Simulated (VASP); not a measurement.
Consider the following.

```
HfBrN
1.0
    3.55901     0.00000     0.00000
    0.00000     4.09950     0.00000
    0.00000     0.00000     8.91303
Hf Br N
2 2 2
Direct
  0.50000   0.00000   0.09610
  0.00000   0.50000   0.90390
  0.50000   0.50000   0.67140
  0.00000   0.00000   0.32860
  0.50000   0.50000   0.03387
  0.00000   0.00000   0.96613
```

Calculation: r2SCAN meta-GGA, VASP's PBE PAW potentials (set 64) (plane waves; VASP 6.6.1). Run with 520 eV cut-off, 8×7×3 Γ-centred mesh, Gaussian smearing of 0.010 eV, potentials Hf_pv Br N.

Unless said otherwise, spin-orbit coupling is left out, though it shifts the bands of the heavy elements here.

What does the run give for the energy per atom (σ→0), band gap (on the k-mesh) with the smallest direct gap where there is one?

```json
{
 "band gap (on the k-mesh)": "2.54 eV",
 "smallest direct gap (on the k-mesh)": "2.54 eV",
 "energy per atom (σ→0)": "-24.488 eV/atom"
}
```

Total energies compare only between runs with the same potentials, cut-off and functional.

The structure comes from a computed database's HfBrN entry (Pmmn); how it stands against other phases isn't given here. It was relaxed first.
